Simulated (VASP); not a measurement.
# Gap of AsN, level by level, part 2 of 6

How does the gap of AsN depend on the functional? The cell is invented: it takes the structure of a Materials Project entry for AsP (space group 160 there), with some of its atoms replaced by other elements, volume scaled by an estimate. It may not be a known or stable phase. LASPH is on for some levels and off for others; the table marks which.

VASP 6.6.1, plane waves and PAW; the level of theory is named at each step.

Still holding for the runs below: The k-mesh is coarse for a metal.

So far. Step 2 (Rough relaxation of the start cell): It ends with a largest force of 0.013 eV/Å and a pressure of 0.19 GPa. The relaxed cell has a = 3.023, c = 11.110 Å (conventional setting).

## Step 3: Bands with PBE, k 5×5×5

Level of this step: PBE; plane waves and PAW (As, N); invented cell (VASP).

The mesh alone shows little of the dispersion and can miss band extrema, so KPOINTS_OPT adds a path through the symmetry points after the self-consistent cycle.

The input, INCAR:

```
SYSTEM = AsN
PREC = Accurate
ENCUT = 520
EDIFF = 1E-06
NELM = 100
ISMEAR = 0
SIGMA = 0.02
LREAL = .FALSE.
ALGO = Normal
GGA = PE
NBANDS = 17
LORBIT = 11
LWAVE = .FALSE.
LCHARG = .FALSE.
KPAR = 4
```

The input, POSCAR:

```
AsN
1.0
    1.5114398648      0.8726303735      3.7032867518
   -1.5114398648      0.8726303735      3.7032867518
    0.0000000000     -1.7452607470      3.7032867518
As N
1 1
Direct
    0.2095845238      0.2095845238      0.2095845238
    0.7904154762      0.7904154762      0.7904154762
```

The input, KPOINTS:

```
Automatic mesh
0
Gamma
5 5 5
0 0 0
```

The input, KPOINTS_OPT:

```
Line mode
16
Line-mode
Reciprocal
  0.00000000   0.00000000   0.00000000 GAMMA
  0.50000000   0.00000000   0.00000000 L

  0.50000000   0.00000000   0.00000000 L
  0.50000000   0.20368311  -0.20368311 B1

  0.79631689   0.50000000   0.20368311 B
  0.50000000   0.50000000   0.50000000 Z

  0.50000000   0.50000000   0.50000000 Z
  0.00000000   0.00000000   0.00000000 GAMMA

  0.00000000   0.00000000   0.00000000 GAMMA
  0.35184155   0.00000000  -0.35184155 X

  0.64815845   0.35184155   0.00000000 Q
  0.50000000   0.50000000   0.00000000 F

  0.50000000   0.50000000   0.00000000 F
  0.64815845   0.64815845   0.20368311 P1

  0.64815845   0.64815845   0.20368311 P1
  0.50000000   0.50000000   0.50000000 Z

  0.50000000   0.00000000   0.00000000 L
  0.79631689   0.35184155   0.35184155 P
```

Potentials, in the order of the species: As and N (PBE family, release 64).

The run is started by

```console
$ mpirun -np 4 vasp_std
```

Log:

```text
[... set-up lines as in an earlier step ...]
 entering main loop
       N       E                     dE             d eps       ncg     rms          rms(c)
DAV:   1     0.277904460296E+02    0.27790E+02   -0.45621E+03   646   0.514E+02
DAV:   2    -0.118381039257E+02   -0.39629E+02   -0.37533E+02   853   0.124E+02
DAV:   3    -0.132708349322E+02   -0.14327E+01   -0.14288E+01   781   0.211E+01
DAV:   4    -0.132753740107E+02   -0.45391E-02   -0.45389E-02   820   0.136E+00
DAV:   5    -0.132753877784E+02   -0.13768E-04   -0.13768E-04   822   0.676E-02    0.833E+00
DAV:   6    -0.118501369705E+02    0.14253E+01   -0.13647E+01   740   0.130E+01    0.376E+00
DAV:   7    -0.117254827894E+02    0.12465E+00   -0.10384E+00   689   0.441E+00    0.229E+00
DAV:   8    -0.117099563337E+02    0.15526E-01   -0.86112E-02   791   0.160E+00    0.320E-01
DAV:   9    -0.117089937841E+02    0.96255E-03   -0.54127E-03   729   0.350E-01    0.127E-01
DAV:  10    -0.117090968551E+02   -0.10307E-03   -0.61800E-04   789   0.125E-01    0.313E-02
DAV:  11    -0.117091324365E+02   -0.35581E-04   -0.49838E-05   769   0.414E-02    0.213E-02
DAV:  12    -0.117091360746E+02   -0.36381E-05   -0.46526E-06   766   0.111E-02    0.287E-03
DAV:  13    -0.117091361666E+02   -0.91999E-07   -0.31438E-07   578   0.303E-03
   1 F= -.11709136E+02 E0= -.11709136E+02  d E =-.597565E-11
 Start KPOINTS_OPT (optional k-point list driver)
k-point batch [1-19\144]
       N       E                     dE             ncg
DAV:   1     0.366505367575E+03   -0.43446E+04      646
DAV:   2    -0.370669742491E+03   -0.73718E+03      892
DAV:   3    -0.398426033227E+03   -0.27756E+02      770
DAV:   4    -0.398503811349E+03   -0.77778E-01      876
DAV:   5    -0.398503995983E+03   -0.18463E-03      766
DAV:   6    -0.398503996642E+03   -0.65933E-06      722
[...]
k-point batch [134-144\144]
       N       E                     dE             ncg
DAV:   1     0.277878056726E+04   -0.46841E+04      374
DAV:   2     0.235744660757E+04   -0.42133E+03      497
DAV:   3     0.234428801722E+04   -0.13159E+02      464
DAV:   4     0.234424970594E+04   -0.38311E-01      448
DAV:   5     0.234424960496E+04   -0.10098E-03      433
DAV:   6     0.234424960458E+04   -0.38497E-06      357
```

Elapsed: 10 s, on 4 MPI ranks of Intel Xeon Platinum 8488C (Sapphire Rapids), shared host; peak memory 0.67 GiB; 39 s of CPU time.

Parts of OUTCAR (step 3):

```text
  LATTYP: Found a trigonal (rhomboedric) cell.
 ALAT       =     4.0939305074
 COS(alpha) =     0.7273968203

The static configuration has the point symmetry C_3v.

 Found     19 irreducible k-points:

   k-points           NKPTS =     19   k-points in BZ     NKDIM =     19   number of bands    NBANDS=     17

   dimension x,y,z NGX =    30 NGY =   30 NGZ =   30
   dimension x,y,z NGXF=    60 NGYF=   60 NGZF=   60

   ENCUT  =  520.0 eV  38.22 Ry    6.18 a.u.   7.61  7.61  7.61*2*pi/ulx,y,z

   NELECT =      10.0000    total number of electrons

 E-fermi :   5.4244

 k-point     1 :       0.0000    0.0000    0.0000
  band No.  band energies     occupation
      1     -13.4252      2.00000
      2      -2.3651      2.00000
      3       2.2980      2.00000
      4       2.4735      2.00000
      5       2.4735      2.00000
      6       7.1763      0.00000
      7      10.3334      0.00000
      8      10.3334      0.00000
      9      15.3578      0.00000
     10      18.1274      0.00000
    ...

 k-point     2 :       0.2000    0.0000   -0.0000
  band No.  band energies     occupation
      1     -12.7363      2.00000
      2      -2.9488      2.00000
      3       0.5686      2.00000
      4       1.8096      2.00000
      5       3.0254      2.00000
      6       7.6516      0.00000
      7       9.5041      0.00000
      8      10.6326      0.00000
      9      13.9210      0.00000
     10      16.3745      0.00000
    ...

  Total        0.1613874      0.1613875      0.5427571      0.0000000     -0.0000000      0.0000000
  in kB        8.8230841      8.8230873     29.6726503      0.0000000     -0.0000000      0.0000000
  external PRESSURE =      15.7729405 kB  Pullay stress =       0.0000000 kB

  energy-cutoff  :      520.00
  volume of cell :       29.31
      direct lattice vectors                 reciprocal lattice vectors
     1.511439865  0.872630373  3.703286752     0.330810383  0.190993428  0.090010133
    -1.511439865  0.872630373  3.703286752    -0.330810383  0.190993428  0.090010133
     0.000000000 -1.745260747  3.703286752     0.000000000 -0.381986857  0.090010133

 POSITION                                       TOTAL-FORCE (eV/Angst)
 -----------------------------------------------------------------------------------
      0.00000      0.00000      2.32845         0.000000      0.000000     -0.039010
      0.00000      0.00000      8.78141         0.000000     -0.000000      0.039010
 -----------------------------------------------------------------------------------
    total drift:                               -0.000000      0.000010      0.000238

  FREE ENERGIE OF THE ION-ELECTRON SYSTEM (eV)
  ---------------------------------------------------
  free  energy   TOTEN  =       -11.7091361666 eV

  energy  without entropy=      -11.7091361666  energy(sigma->0) =      -11.70913617

 total charge
# of ion       s       p       d       tot
------------------------------------------
    1        1.309   1.272   0.112   2.693
    2        1.295   2.336   0.000   3.631
--------------------------------------------------
tot          2.604   3.608   0.112   6.324

[... 1 part as in an earlier step ...]

[... 7 further parts left out ...]
```

Spin-orbit coupling is off here; it would split degenerate levels.

This step gave:

| Item | Value |
| --- | --- |
| SCF cycles | 13 |
| bands | 17 |
| irreducible k-points | 19 |
| free energy (TOTEN) | -11.71 eV |
| Fermi energy | 5.424 eV |
| pressure | 1.577 GPa |

The electronic bands at the labelled points (eV, zero at the Fermi level; # counts the bands kept in this run):

```
          point      #1     #2     #3     #4     #5    #6    #7
              Γ   -7.79  -3.13  -2.95  -2.95   1.75  4.91  4.91
0.47 of the way   -8.72  -5.05  -3.79  -2.22   1.85  4.16  5.22
              L  -11.85  -4.66  -4.59  -1.47  -0.20  3.40  5.00
0.47 of the way  -11.67  -6.64  -4.11  -1.91   0.87  4.03  4.65
             B1  -11.43  -7.52  -4.64  -2.38   1.98  4.18  5.97
      jump to B  -11.43  -7.52  -4.64  -2.38   1.98  4.18  5.97
0.47 of the way   -9.62  -6.44  -4.84  -0.46   2.96  3.55  5.50
              Z   -9.93  -2.94  -2.94  -0.33   1.49  4.48  4.48
0.47 of the way   -9.13  -2.94  -2.94  -1.44   1.62  4.67  4.67
              Γ   -7.79  -3.13  -2.95  -2.95   1.75  4.91  4.91
0.53 of the way   -9.67  -5.36  -4.56  -2.17   1.90  3.95  4.49
              X  -11.51  -7.65  -4.07  -2.84   1.92  4.07  5.98
      jump to Q  -11.51  -7.65  -4.07  -2.84   1.92  4.07  5.98
0.47 of the way  -11.44  -6.67  -4.57  -3.32   2.28  4.94  5.45
              F  -11.50  -5.49  -4.80  -3.58   1.36  5.08  5.99
0.47 of the way  -11.48  -5.62  -4.78  -3.32   1.32  5.06  5.92
             P1  -11.41  -5.88  -4.71  -2.63   1.18  4.98  5.70
0.47 of the way   -9.57  -6.34  -3.89  -0.41   1.92  4.50  5.33
              Z   -9.93  -2.94  -2.94  -0.33   1.49  4.48  4.48
      jump to L  -11.85  -4.66  -4.59  -1.47  -0.20  3.40  5.00
0.47 of the way  -11.74  -5.14  -4.63  -1.84   0.31  3.96  5.20
              P  -11.41  -5.88  -4.71  -2.63   1.18  4.98  5.70
```

Of the projections kept (As, N), the largest for each band there, as a share of the weight inside these atoms' spheres; weight between the spheres isn't counted:

```csv
point,#1,#2,#3,#4,#5,#6,#7
Γ,As 0.54,N 0.82,N 0.79,N 0.79,As 0.70,As 0.89,As 0.89
L,As 0.76,N 0.60,N 0.66,As 0.53,N 0.56,As 0.74,As 0.70
B1,As 0.80,N 0.51,N 0.64,As 0.52,N 0.54,N 0.55,N 0.57
B,As 0.80,N 0.51,N 0.64,As 0.52,N 0.54,N 0.55,N 0.57
Z,As 0.57,N 0.79,N 0.79,N 0.73,As 0.50,As 0.90,As 0.90
Γ,As 0.54,N 0.82,N 0.79,N 0.79,As 0.70,As 0.89,As 0.89
```

The electronic bands as a text plot (rows in eV, shown from -8.0 to 4.4 only; labels by their first letter):

```
    4.1 | *****    *******    *        * **   **         * *   *
    3.6 |      ****       *  *          *  ***            *  **
    3.1 |                 ***
    2.6 | **            **             ***      *
    2.0 |*  *          *     *        *   *    * *       ***
    1.5 |    *       **       ********     ****   *** ***   *
    1.0 |           *                                *          *
    0.5 |     *    *                                           *
    0.0 |      ****        ****                          ******
   -0.5 |                 *    **                       *
   -1.0 |                *       *
   -1.6 |     ******              *                    *     **
   -2.1 |    *      *  **          *      ***         *        *
   -2.6 | ***        **                ***   ***     *          *
   -3.1 |***                  **********        **         **
   -3.6 | * *        *       **       *      *    ***    ***
   -4.1 |  * **    ** *     *          *** ** ***      **
   -4.7 |   *  ****        * *          ***      ******      ****
   -5.2 |    **   *    *  *               *               *   **
   -5.7 |               *   *              *      ****   *      *
   -6.2 |          *     * *                          *
   -6.7 |           *     *                 *    *     **
   -7.2 |              **                    *  *
   -7.7 |***         **             ****      **
         Γ       L    B|B      Z     Γ        X|Q  F P      Z|L P
```

There is no gap at this level.

## Step 4: Bands with LDA, k 5×5×5

This step: LDA; plane waves and PAW (As, N); invented cell (VASP 6.6.1).

LDA, the lowest rung, knows the local density alone.

INCAR, as its differences from that of step 3:

```diff
@@ -9,3 +9,3 @@
 ALGO = Normal
-GGA = PE
+GGA = CA
 NBANDS = 17
```

POSCAR is that of step 3.

KPOINTS is that of step 3.

KPOINTS_OPT is that of step 3.

The run is started by

```console
$ mpirun -np 4 vasp_std
```

Log:

```text
[banner, memory and clock lines left out]
running    4 mpi-ranks, on    1 nodes
 distrk:  each k-point on    1 cores,    4 groups
 distr:  one band on    1 cores,    1 groups

 POSCAR found type information on POSCAR AsN
 POSCAR found :  2 types and       2 ions
|                                                                             |
|               ----> ADVICE to this user running VASP <----                  |
|                                                                             |
|     You enforced a specific xc type in the INCAR file but a different       |
|     [... a line on the potential file left out ...]
|     I HOPE YOU KNOW WHAT YOU ARE DOING!                                     |
|                                                                             |

 LDA part: xc-table for (Slater(with rela. corr.)+CA(PZ))
 , standard interpolation
 POSCAR, INCAR and KPOINTS ok, starting setup
 FFT: planning ... GRIDC
 FFT: planning ... GRID_SOFT
 FFT: planning ... GRID
 WAVECAR not read
 entering main loop
       N       E                     dE             d eps       ncg     rms          rms(c)
DAV:   1     0.260944833081E+02    0.26094E+02   -0.45544E+03   646   0.514E+02
DAV:   2    -0.132881004417E+02   -0.39383E+02   -0.37300E+02   853   0.124E+02
DAV:   3    -0.147142122271E+02   -0.14261E+01   -0.14221E+01   781   0.210E+01
DAV:   4    -0.147186358540E+02   -0.44236E-02   -0.44234E-02   812   0.134E+00
DAV:   5    -0.147186483782E+02   -0.12524E-04   -0.12524E-04   823   0.650E-02    0.795E+00
DAV:   6    -0.134571434660E+02    0.12615E+01   -0.12231E+01   740   0.121E+01    0.377E+00
DAV:   7    -0.133180334436E+02    0.13911E+00   -0.10104E+00   713   0.424E+00    0.229E+00
DAV:   8    -0.132879239658E+02    0.30109E-01   -0.12386E-01   766   0.175E+00    0.449E-01
DAV:   9    -0.132860256754E+02    0.18983E-02   -0.56219E-03   721   0.381E-01    0.139E-01
DAV:  10    -0.132859274256E+02    0.98250E-04   -0.56949E-04   812   0.117E-01    0.354E-02
DAV:  11    -0.132859329462E+02   -0.55206E-05   -0.51710E-05   696   0.400E-02    0.239E-02
DAV:  12    -0.132859321286E+02    0.81770E-06   -0.23042E-06   812   0.724E-03
   1 F= -.13285932E+02 E0= -.13285932E+02  d E =-.672240E-06
 Start KPOINTS_OPT (optional k-point list driver)
k-point batch [1-19\144]
       N       E                     dE             ncg
DAV:   1     0.310542568481E+03   -0.44006E+04      646
DAV:   2    -0.422022253250E+03   -0.73256E+03      884
DAV:   3    -0.449618555821E+03   -0.27596E+02      761
DAV:   4    -0.449692708572E+03   -0.74153E-01      876
DAV:   5    -0.449692870675E+03   -0.16210E-03      776
DAV:   6    -0.449692871208E+03   -0.53282E-06      722
[...]
k-point batch [134-144\144]
       N       E                     dE             ncg
DAV:   1     0.274681118910E+04   -0.47161E+04      374
DAV:   2     0.232744279573E+04   -0.41937E+03      497
DAV:   3     0.231431483826E+04   -0.13128E+02      465
DAV:   4     0.231427798414E+04   -0.36854E-01      449
DAV:   5     0.231427789316E+04   -0.90973E-04      433
DAV:   6     0.231427789284E+04   -0.32291E-06      333
```

Run time: 9.8 s. Hardware: 4 MPI ranks; peak memory 0.59 GiB.

Parts of OUTCAR (step 4):

```text
The static configuration has the point symmetry C_3v.

 Found     19 irreducible k-points:

   NELECT =      10.0000    total number of electrons

 E-fermi :   5.0855

 k-point     1 :       0.0000    0.0000    0.0000
  band No.  band energies     occupation
      1     -13.6316      2.00000
      2      -2.5427      2.00000
      3       1.9297      2.00000
      4       2.1691      2.00000
      5       2.1691      2.00000
      6       6.8248      0.00000
      7       9.9499      0.00000
      8       9.9499      0.00000
      9      14.8584      0.00000
     10      17.6932      0.00000
    ...

 k-point     2 :       0.2000    0.0000   -0.0000
  band No.  band energies     occupation
      1     -12.9313      2.00000
      2      -3.1402      2.00000
      3       0.2433      2.00000
      4       1.4988      2.00000
      5       2.6831      2.00000
      6       7.2771      0.00000
      7       9.1410      0.00000
      8      10.2576      0.00000
      9      13.4528      0.00000
     10      15.9173      0.00000
    ...

  Total       -1.1316759     -1.1316764     -0.6237209      0.0000000      0.0000000      0.0000000
  in kB      -61.8689690    -61.8689918    -34.0989587      0.0000000      0.0000000      0.0000000
  external PRESSURE =     -52.6123065 kB  Pullay stress =       0.0000000 kB

 POSITION                                       TOTAL-FORCE (eV/Angst)
 -----------------------------------------------------------------------------------
      0.00000      0.00000      2.32845         0.000000      0.000000     -0.355079
      0.00000      0.00000      8.78141         0.000000      0.000000      0.355079
 -----------------------------------------------------------------------------------
    total drift:                                0.000000      0.000010      0.000406

  FREE ENERGIE OF THE ION-ELECTRON SYSTEM (eV)
  ---------------------------------------------------
  free  energy   TOTEN  =       -13.2859321286 eV

  energy  without entropy=      -13.2859314563  energy(sigma->0) =      -13.28593179

 total charge
# of ion       s       p       d       tot
------------------------------------------
    1        1.318   1.275   0.112   2.704
    2        1.277   2.328   0.000   3.605
--------------------------------------------------
tot          2.595   3.603   0.112   6.309

[... 8 parts as in an earlier step ...]

[... 5 further parts left out ...]
```

The PAW data sets were made with PBE, though LDA sets exist; this is a small mismatch. At this level the cell is under a tension of 5.3 GPa, so at these settings it is away from equilibrium.

Numbers from this step:

```
SCF cycles          : 12
free energy (TOTEN) : -13.29 eV
Fermi energy        : 5.085 eV
pressure            : -5.261 GPa
```

Electronic bands along the path, in eV, zero at the Fermi level; # counts the bands kept in this run:

```csv
point,#1,#2,#3,#4,#5,#6,#7
Γ,-7.63,-3.16,-2.92,-2.92,1.74,4.86,4.86
0.47 of the way,-8.58,-5.03,-3.76,-2.21,1.82,4.12,5.19
L,-11.86,-4.59,-4.57,-1.43,-0.23,3.30,4.97
0.47 of the way,-11.68,-6.64,-4.04,-1.86,0.85,3.98,4.57
B1,-11.43,-7.53,-4.60,-2.34,1.96,4.15,5.91
jump to B,-11.43,-7.53,-4.60,-2.34,1.96,4.15,5.91
0.47 of the way,-9.52,-6.46,-4.83,-0.41,2.94,3.53,5.46
Z,-9.86,-2.90,-2.90,-0.33,1.56,4.43,4.43
0.47 of the way,-9.03,-2.91,-2.91,-1.42,1.64,4.62,4.62
Γ,-7.63,-3.16,-2.92,-2.92,1.74,4.86,4.86
0.53 of the way,-9.58,-5.36,-4.51,-2.15,1.87,3.89,4.45
X,-11.53,-7.67,-4.01,-2.82,1.91,4.03,5.92
jump to Q,-11.53,-7.67,-4.01,-2.82,1.91,4.03,5.92
0.47 of the way,-11.44,-6.66,-4.53,-3.32,2.27,4.92,5.39
F,-11.51,-5.43,-4.78,-3.59,1.32,5.03,5.97
0.47 of the way,-11.48,-5.57,-4.76,-3.31,1.29,5.00,5.90
P1,-11.40,-5.84,-4.69,-2.60,1.15,4.92,5.67
0.47 of the way,-9.47,-6.36,-3.87,-0.37,1.90,4.48,5.29
Z,-9.86,-2.90,-2.90,-0.33,1.56,4.43,4.43
jump to L,-11.86,-4.59,-4.57,-1.43,-0.23,3.30,4.97
0.47 of the way,-11.74,-5.08,-4.61,-1.80,0.29,3.88,5.17
P,-11.40,-5.84,-4.69,-2.60,1.15,4.92,5.67
```

Of the projections kept (As, N), the largest for each band there, as a share of the weight inside these atoms' spheres; weight between the spheres isn't counted:

| point | #1 | #2 | #3 | #4 | #5 | #6 | #7 |
| --- | --- | --- | --- | --- | --- | --- | --- |
| Γ | As 0.53 | N 0.82 | N 0.79 | N 0.79 | As 0.69 | As 0.89 | As 0.89 |
| L | As 0.75 | N 0.60 | N 0.66 | As 0.53 | N 0.57 | As 0.74 | As 0.70 |
| B1 | As 0.80 | N 0.51 | N 0.64 | As 0.52 | N 0.55 | N 0.55 | N 0.57 |
| B | As 0.80 | N 0.51 | N 0.64 | As 0.52 | N 0.55 | N 0.55 | N 0.57 |
| Z | As 0.57 | N 0.79 | N 0.79 | N 0.73 | N 0.51 | As 0.90 | As 0.90 |
| Γ | As 0.53 | N 0.82 | N 0.79 | N 0.79 | As 0.69 | As 0.89 | As 0.89 |

The electronic bands as a text plot (rows in eV, shown from -8.0 to 4.3 only; labels by their first letter):

```
    4.1 | *****    *******    *        * **   **         ***   *
    3.5 |      ****       ** *          *  ***               **
    3.0 |                 ***
    2.5 | **            **             ***      **
    2.0 |*  *          *     *        *   *    *        ****
    1.5 |    *       **       ********     ****   *** **    *
    1.0 |           *                                *          *
    0.5 |     *    *                                           *
   -0.1 |      ****        ****                          ******
   -0.6 |                 *    **                       *
   -1.1 |                *       *                     *
   -1.6 |     ******    *         *                          **
   -2.1 |    *      *  *           *      ****        *        *
   -2.6 | ***        **                ***    **     *          *
   -3.1 |***                  **********        **  *     ***
   -3.6 | * *        *       **       *     ***   **     * *
   -4.2 |  * **   *** *    **          *** *   **      **
   -4.7 |   *  ***           *          ***      ******   *  ****
   -5.2 |    **   *    *  *               *        *          **
   -5.7 |          *    *   *              *      * **   *      *
   -6.2 |                * *                          *
   -6.7 |           *     *                 *    *     **
   -7.2 |              **                    *  *
   -7.7 |***         **             ****      **
         Γ       L    B|B      Z     Γ        X|Q  F P      Z|L P
```

Force by atom:

```
atom  x (eV/Å)  y (eV/Å)  z (eV/Å)   size
 As1     0.000     0.000    -0.355  0.355
  N2     0.000     0.000     0.355  0.355
```

There is no gap at this level.

(Continued in part 3 of 6.)

[Lines on the potential files, build, host, timing and source positions are cut from VASP's logs without a mark.]

[Logs are printed without paths, hosts, clocks, repeated set-up lines and the standing remarks that a program may print on its own settings, such as how far it seeks lower states.]

[Hosts, paths, dates, database ids (printed as entryN), source tags and the programs' standing remarks are cut or masked in the printed files.]

[A measured line is paired with the nearest computed mode of its activity, which favours agreement.]

[In band tables of VASP the shares of atoms and orbitals are scaled to a sum of 1 inside the atoms' spheres.]
